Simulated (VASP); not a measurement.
**free-standing triangular Ir monolayer, spacing 2.603 A: U from linear response**

Aim: the Hubbard U of free-standing triangular Ir monolayer, spacing 2.603 A from the response of a shell to a shift of its potential.

Program: VASP 6.6.1. Level of theory: PBE, spin-polarised from an antiferromagnetic start; plane waves and PAW (Ir, Ir), in the first sound run; inputs show where later runs differ. Results are calculated unless marked as measured.

## 1. Starting point

The cell holds 4 atoms: 4 Ir. Its edges and angles: a = 5.206 Å, b = 5.206 Å, c = 14.000 Å, α = 90.0°, β = 90.0°, γ = 120.0°. It derives from Ir (free-standing triangular Ir monolayer, spacing 2.603 A), repeated 2×2×1. model lattice. Vacuum lies along c.

## 2. Ground state

The shifted atom is typed as a species of its own, and density and orbitals are saved as the common start.

Input file INCAR:

```
SYSTEM = Ir
PREC = Normal
ENCUT = 350
EDIFF = 1E-06
NELM = 150
ISMEAR = 0
SIGMA = 0.1
LREAL = .FALSE.
ALGO = Normal
GGA = PE
NBANDS = 32
ISPIN = 2
MAGMOM = 0.6 -0.6 0.6 -0.6
LASPH = .TRUE.
LMAXMIX = 4
LORBIT = 11
LWAVE = .TRUE.
LCHARG = .TRUE.
KPAR = 2
AMIX = 0.2
BMIX = 1E-04
AMIX_MAG = 0.8
BMIX_MAG = 1E-04
```

Input file POSCAR:

```
Ir
1.0
    5.2060000000      0.0000000000      0.0000000000
   -2.6030000000      4.5085280000      0.0000000000
    0.0000000000      0.0000000000     14.0000000000
Ir Ir
1 3
Direct
    0.0000000000      0.0000000000      0.5000000000
    0.0000000000      0.5000000000      0.5000000000
    0.5000000000      0.0000000000      0.5000000000
    0.5000000000      0.5000000000      0.5000000000
```

Input file KPOINTS:

```
Automatic mesh
0
Gamma
5 5 1
0 0 0
```

Potentials, in the order of the species: Ir and Ir (PBE family, release 64).

Launch:

```bash
$ mpirun -np 2 vasp_std
```

Log:

```text
[banner, memory and clock lines left out]
running    2 mpi-ranks, on    1 nodes
 distrk:  each k-point on    1 cores,    2 groups
 distr:  one band on    1 cores,    1 groups

 POSCAR found type information on POSCAR IrIr
 POSCAR found :  2 types and       4 ions
 LDA part: xc-table for (Slater+PW92), standard interpolation
 POSCAR, INCAR and KPOINTS ok, starting setup
 FFT: planning ... GRIDC
 FFT: planning ... GRID_SOFT
 FFT: planning ... GRID
 WAVECAR not read
 entering main loop
       N       E                     dE             d eps       ncg     rms          rms(c)
DAV:   1     0.222572753331E+03    0.22257E+03   -0.10197E+04  1152   0.634E+02
DAV:   2    -0.102445696894E+02   -0.23282E+03   -0.20339E+03  1296   0.220E+02
DAV:   3    -0.303402598285E+02   -0.20096E+02   -0.18899E+02  1448   0.615E+01
DAV:   4    -0.307616850825E+02   -0.42143E+00   -0.41575E+00  1384   0.112E+01
DAV:   5    -0.307699333330E+02   -0.82483E-02   -0.82400E-02  1464   0.124E+00    0.197E+01
DAV:   6    -0.292115524031E+02    0.15584E+01   -0.17778E+00  1512   0.961E+00    0.135E+01
DAV:   7    -0.287383845250E+02    0.47317E+00   -0.31372E+00  1440   0.115E+01    0.767E+00
DAV:   8    -0.286871046840E+02    0.51280E-01   -0.65641E-02  1216   0.147E+00    0.578E+00
DAV:   9    -0.286131507203E+02    0.73954E-01   -0.33690E-01  1288   0.240E+00    0.186E+00
DAV:  10    -0.286036548049E+02    0.94959E-02   -0.13668E-02  1160   0.790E-01    0.827E-01
DAV:  11    -0.285996436978E+02    0.40111E-02   -0.58123E-03  1472   0.610E-01    0.403E-01
DAV:  12    -0.285985188705E+02    0.11248E-02   -0.21375E-03  1344   0.365E-01    0.162E-01
DAV:  13    -0.285986043996E+02   -0.85529E-04   -0.17216E-04  1192   0.110E-01    0.931E-02
DAV:  14    -0.285986238419E+02   -0.19442E-04   -0.73703E-05  1240   0.493E-02    0.359E-02
DAV:  15    -0.285986357322E+02   -0.11890E-04   -0.40653E-05  1392   0.441E-02    0.259E-02
DAV:  16    -0.285986369331E+02   -0.12009E-05   -0.12234E-05  1264   0.307E-02    0.196E-02
DAV:  17    -0.285986390429E+02   -0.21098E-05   -0.73207E-07   896   0.564E-03    0.208E-02
DAV:  18    -0.285986219336E+02    0.17109E-04   -0.51905E-06  1216   0.135E-02    0.108E-02
DAV:  19    -0.285986292111E+02   -0.72775E-05   -0.10332E-06  1016   0.761E-03    0.820E-03
DAV:  20    -0.285986309473E+02   -0.17362E-05   -0.75873E-07   936   0.529E-03    0.535E-03
DAV:  21    -0.285986317700E+02   -0.82271E-06   -0.40696E-07   920   0.419E-03
   1 F= -.28598632E+02 E0= -.28563839E+02  d E =-.695853E-01  mag=    -0.0001
 writing wavefunctions
```

It took 25 s on 2 MPI ranks of AMD EPYC 9R45, shared host; peak memory 0.47 GiB; 47 s of CPU time.

Lines that name or quote the potential files are left out of all logs, and their timing lines are given in words.

OUTCAR, selected parts (step 2):

```text
ion  position               nearest neighbor table
   1  0.000  0.000  0.500-   2 2.60   4 2.60   2 2.60   4 2.60   3 2.60   3 2.60
   2  0.000  0.500  0.500-   1 2.60   3 2.60   1 2.60   3 2.60   4 2.60   4 2.60
   3  0.500  0.000  0.500-   2 2.60   4 2.60   4 2.60   2 2.60   1 2.60   1 2.60
   4  0.500  0.500  0.500-   1 2.60   3 2.60   3 2.60   1 2.60   2 2.60   2 2.60

  LATTYP: Found a hexagonal cell.
 ALAT       =     5.2060000000
 C/A-ratio  =     2.6892047637

 Subroutine GETGRP returns: Found 24 space group operations
 (whereof 24 operations were pure point group operations)

The static configuration has the point symmetry D_6h.

 Found      9 irreducible k-points:

   k-points           NKPTS =      9   k-points in BZ     NKDIM =      9   number of bands    NBANDS=     32

   dimension x,y,z NGX =    24 NGY =   24 NGZ =   64
   dimension x,y,z NGXF=    48 NGYF=   48 NGZF=  128

   ENCUT  =  350.0 eV  25.72 Ry    5.07 a.u.   7.94  7.94 21.36*2*pi/ulx,y,z

   NELECT =      36.0000    total number of electrons

 k-points in reciprocal lattice and weights: Automatic mesh
   0.00000000  0.00000000  0.00000000       0.040
   0.20000000  0.00000000  0.00000000       0.160
   0.00000000  0.20000000  0.00000000       0.080
   0.40000000  0.00000000  0.00000000       0.160
   0.00000000  0.40000000  0.00000000       0.080
   0.20000000  0.20000000  0.00000000       0.160
  -0.40000000  0.20000000  0.00000000       0.080
   0.40000000  0.20000000  0.00000000       0.160
  -0.20000000 -0.40000000  0.00000000       0.080

 average (electrostatic) potential at core
       1 -61.8297       2 -61.8297       3 -61.8297       4 -61.8297

 E-fermi :  -3.6318

 spin component 1
 k-point     1 :       0.0000    0.0000    0.0000
  band No.  band energies     occupation
    ...
      9      -6.4134      1.00000
     10      -5.8069      1.00000
     11      -3.7681      0.97308
     12      -3.7681      0.97307
     13      -3.7681      0.97307
     14      -3.5949      0.30118
     15      -3.5949      0.30117
     16      -3.5949      0.30115
     17      -2.6053      0.00000
     18      -2.6053      0.00000
    ...

 k-point     2 :       0.2000    0.0000    0.0000
  band No.  band energies     occupation
    ...
     12      -3.9744      1.00000
     13      -3.9744      1.00000
     14      -3.9464      1.00000
     15      -3.8239      0.99671
     16      -3.8239      0.99671
     17      -3.5075      0.03937
     18      -3.3484      0.00003
     19      -3.3484      0.00003
     20      -2.8173      0.00000
     21      -2.7077      0.00000
    ...

 k-point     3 :       0.0000    0.2000    0.0000
  band No.  band energies     occupation
    ...
     12      -3.9744      1.00000
     13      -3.9744      1.00000
     14      -3.9464      1.00000
     15      -3.8239      0.99671
     16      -3.8239      0.99671
     17      -3.5075      0.03937
     18      -3.3484      0.00003
     19      -3.3484      0.00003
     20      -2.8173      0.00000
     21      -2.7077      0.00000
    ...

 k-point     4 :       0.4000    0.0000    0.0000
  band No.  band energies     occupation
    ...
     15      -4.6627      1.00000
     16      -4.6626      1.00000
     17      -4.5474      1.00000
     18      -3.7906      0.98764
     19      -3.7906      0.98764
     20      -3.3907      0.00033
     21      -3.2720      0.00000
     22      -2.9670      0.00000
     23       0.6129      0.00000
     24       1.3703      0.00000
    ...

 k-point     5 :       0.0000    0.4000    0.0000
  band No.  band energies     occupation
    ...
     15      -4.6627      1.00000
     16      -4.6626      1.00000
     17      -4.5474      1.00000
     18      -3.7906      0.98765
     19      -3.7906      0.98764
     20      -3.3907      0.00033
     21      -3.2720      0.00000
     22      -2.9670      0.00000
     23       0.6129      0.00000
     24       1.3703      0.00000
    ...

 k-point     6 :       0.2000    0.2000    0.0000
  band No.  band energies     occupation
    ...
     16      -4.1522      1.00000
     17      -4.1522      1.00000
     18      -3.7386      0.93458
     19      -3.7386      0.93458
     20      -3.6704      0.70761
     21      -2.9414      0.00000
     22      -1.4743      0.00000
     23      -1.4743      0.00000
     24       0.2241      0.00000
     25       3.2423      0.00000
    ...

  Total       -6.6123352     -6.6120685     -0.0955066      0.0000000      0.0000000      0.0000000
  in kB      -32.2402553    -32.2389548     -0.4656688      0.0000000      0.0000000      0.0000000
  external PRESSURE =     -21.6482929 kB  Pullay stress =       0.0000000 kB

  energy-cutoff  :      350.00
  volume of cell :      328.60
      direct lattice vectors                 reciprocal lattice vectors
     5.206000000  0.000000000  0.000000000     0.192086055  0.110900942  0.000000000
    -2.603000000  4.508528000  0.000000000     0.000000000  0.221801883  0.000000000
     0.000000000  0.000000000 14.000000000     0.000000000  0.000000000  0.071428571

 POSITION                                       TOTAL-FORCE (eV/Angst)
 -----------------------------------------------------------------------------------
      0.00000      0.00000      7.00000        -0.000000      0.000000      0.000000
     -1.30150      2.25426      7.00000        -0.000000      0.000000      0.000000
      2.60300      0.00000      7.00000         0.000000      0.000000      0.000000
      1.30150      2.25426      7.00000        -0.000000      0.000000      0.000000
 -----------------------------------------------------------------------------------
    total drift:                                0.000000      0.000000     -0.000000

  FREE ENERGIE OF THE ION-ELECTRON SYSTEM (eV)
  ---------------------------------------------------
  free  energy   TOTEN  =       -28.5986317700 eV

  energy  without entropy=      -28.5290464335  energy(sigma->0) =      -28.56383910

 total charge
# of ion       s       p       d       tot
------------------------------------------
    1        0.753   0.481   6.868   8.103
    2        0.753   0.481   6.868   8.103
    3        0.753   0.481   6.868   8.103
    4        0.753   0.481   6.868   8.103
--------------------------------------------------
tot          3.013   1.926  27.473  32.412

 magnetization (x)
# of ion       s       p       d       tot
------------------------------------------
    1       -0.000   0.000  -0.000  -0.000
    2       -0.000  -0.000  -0.000  -0.000
    3       -0.000   0.000  -0.000  -0.000
    4       -0.000  -0.000  -0.000  -0.000
--------------------------------------------------
tot         -0.000  -0.000  -0.000  -0.000

[... 6 further parts left out ...]
```

This step gave:

```
electronic cycles       : 21
electrons               : 36
free energy (TOTEN)     : -28.60 eV
energy at zero smearing : -28.56 eV
Fermi energy            : -3.632 eV
metallic                : yes
```

The spin moment in the PAW sphere vanishes on all atoms.

## 3. Shifted potential, frozen density, alpha -0.2

This step: PBE, with a shift of one shell's potential, spin-polarised from an antiferromagnetic start; plane waves and PAW (Ir, Ir) (VASP 6.6.1).

With the density held, the shell's charge shows the bare response.

INCAR: that of step 2 with these lines changed.

```diff
@@ -16,4 +16,4 @@
 LORBIT = 11
-LWAVE = .TRUE.
-LCHARG = .TRUE.
+LWAVE = .FALSE.
+LCHARG = .FALSE.
 KPAR = 2
@@ -23 +23,7 @@
 BMIX_MAG = 1E-04
+LDAU = .TRUE.
+LDAUTYPE = 3
+LDAUL = 2 -1
+LDAUU = -0.2 0
+LDAUJ = -0.2 0
+ICHARG = 11
```

POSCAR is that of step 2.

KPOINTS is that of step 2.

The WAVECAR or CHGCAR of an earlier step is read.

Launch:

```bash
$ mpirun -np 2 vasp_std
```

Log:

```text
[banner, memory and clock lines left out]
running    2 mpi-ranks, on    1 nodes
 distrk:  each k-point on    1 cores,    2 groups
 distr:  one band on    1 cores,    1 groups

 POSCAR found type information on POSCAR IrIr
 POSCAR found :  2 types and       4 ions
 LDA part: xc-table for (Slater+PW92), standard interpolation
 found WAVECAR, reading the header
 WARNING: stress and forces are not correct
 POSCAR, INCAR and KPOINTS ok, starting setup
 FFT: planning ... GRIDC
 FFT: planning ... GRID_SOFT
 FFT: planning ... GRID
 reading WAVECAR
 the WAVECAR file was read successfully
 charge density read from file: CHGCAR, Ir
magnetization read from file: component  1
 entering main loop
       N       E                     dE             d eps       ncg     rms          rms(c)
DAV:   1    -0.272392731471E+02   -0.27239E+02   -0.71312E-02  1408   0.154E+00
DAV:   2    -0.272396805429E+02   -0.40740E-03   -0.40739E-03  1256   0.467E-01
DAV:   3    -0.272396828736E+02   -0.23308E-05   -0.23310E-05  1552   0.226E-02
DAV:   4    -0.272396829049E+02   -0.31253E-07   -0.31317E-07   856   0.285E-03
   1 F= -.27239683E+02 E0= -.27204414E+02  d E =-.705369E-01  mag=    -0.0001
```

The job ended after 5.8 s (2 MPI ranks; peak memory 0.43 GiB).

Parts of OUTCAR (step 3):

```text
The static configuration has the point symmetry D_6h.

 Found      9 irreducible k-points:

   NELECT =      36.0000    total number of electrons

 E-fermi :  -3.5850

 spin component 1
 k-point     1 :       0.0000    0.0000    0.0000
  band No.  band energies     occupation
    ...
     10      -5.7774      1.00000
     11      -3.7674      0.99504
     12      -3.7674      0.99504
     13      -3.6490      0.81715
     14      -3.5949      0.55541
     15      -3.5260      0.20182
     16      -3.5260      0.20180
     17      -2.5526      0.00000
     18      -2.5526      0.00000
     19      -2.2039      0.00000
    ...

 k-point     2 :       0.2000    0.0000    0.0000
  band No.  band energies     occupation
    ...
     12      -3.9576      1.00000
     13      -3.9567      1.00000
     14      -3.8550      0.99993
     15      -3.8204      0.99956
     16      -3.7310      0.98050
     17      -3.4603      0.03880
     18      -3.3310      0.00016
     19      -3.3124      0.00006
     20      -2.8115      0.00000
     21      -2.6549      0.00000
    ...

 k-point     3 :       0.0000    0.2000    0.0000
  band No.  band energies     occupation
    ...
     12      -3.9576      1.00000
     13      -3.9567      1.00000
     14      -3.8550      0.99993
     15      -3.8204      0.99956
     16      -3.7310      0.98050
     17      -3.4603      0.03880
     18      -3.3310      0.00016
     19      -3.3124      0.00006
     20      -2.8115      0.00000
     21      -2.6549      0.00000
    ...

 k-point     4 :       0.4000    0.0000    0.0000
  band No.  band energies     occupation
    ...
     15      -4.6580      1.00000
     16      -4.5703      1.00000
     17      -4.5167      1.00000
     18      -3.7905      0.99817
     19      -3.7108      0.96238
     20      -3.3412      0.00028
     21      -3.2307      0.00000
     22      -2.9102      0.00000
     23       0.6231      0.00000
     24       1.3705      0.00000
    ...

  Total       -6.4175365     -6.4172644     -0.1296001      0.0000000      0.0000000      0.0000000
  in kB      -31.2904610    -31.2891340     -0.6319007      0.0000000      0.0000000      0.0000000
  external PRESSURE =     -21.0704985 kB  Pullay stress =       0.0000000 kB

 POSITION                                       TOTAL-FORCE (eV/Angst)
 -----------------------------------------------------------------------------------
      0.00000      0.00000      7.00000         0.000000      0.000000      0.000000
     -1.30150      2.25426      7.00000         0.000000      0.000000      0.000000
      2.60300      0.00000      7.00000        -0.000000      0.000000      0.000000
      1.30150      2.25426      7.00000         0.000000      0.000000      0.000000
 -----------------------------------------------------------------------------------
    total drift:                               -0.000000      0.000000     -0.000000

  FREE ENERGIE OF THE ION-ELECTRON SYSTEM (eV)
  ---------------------------------------------------
  free  energy   TOTEN  =       -27.2396829049 eV

  energy  without entropy=      -27.1691459621  energy(sigma->0) =      -27.20441443

 total charge
# of ion       s       p       d       tot
------------------------------------------
    1        0.753   0.482   6.623   7.858
    2        0.755   0.485   6.929   8.170
    3        0.755   0.485   6.929   8.170
    4        0.755   0.485   6.929   8.170
--------------------------------------------------
tot          3.019   1.937  27.410  32.367

 magnetization (x)
# of ion       s       p       d       tot
------------------------------------------
    1       -0.000  -0.000  -0.000  -0.000
    2       -0.000   0.000  -0.000  -0.000
    3       -0.000  -0.000  -0.000  -0.000
    4       -0.000   0.000  -0.000  -0.000
--------------------------------------------------
tot         -0.000   0.000  -0.000  -0.000

[... 8 parts as in an earlier step ...]

[... 9 further parts left out ...]
```

Numbers from this step:

* electronic cycles: 4
* free energy (TOTEN): -27.24 eV
* energy at zero smearing: -27.20 eV
* Fermi energy: -3.585 eV

Energy at zero smearing: -27.20441 eV.

[end of part 1 of 3]

[Lines on the potential files, build, host, timing and source positions are cut from VASP's logs without a mark.]

[Logs are printed without paths, hosts, clocks, repeated set-up lines and the standing remarks that a program may print on its own settings, such as how far it seeks lower states.]

[Hosts, paths, dates, database ids (printed as entryN), source tags and the programs' standing remarks are cut or masked in the printed files.]

[Runs that stopped without an error message from VASP are left out.]

[In band tables of VASP the shares of atoms and orbitals are scaled to a sum of 1 inside the atoms' spheres.]
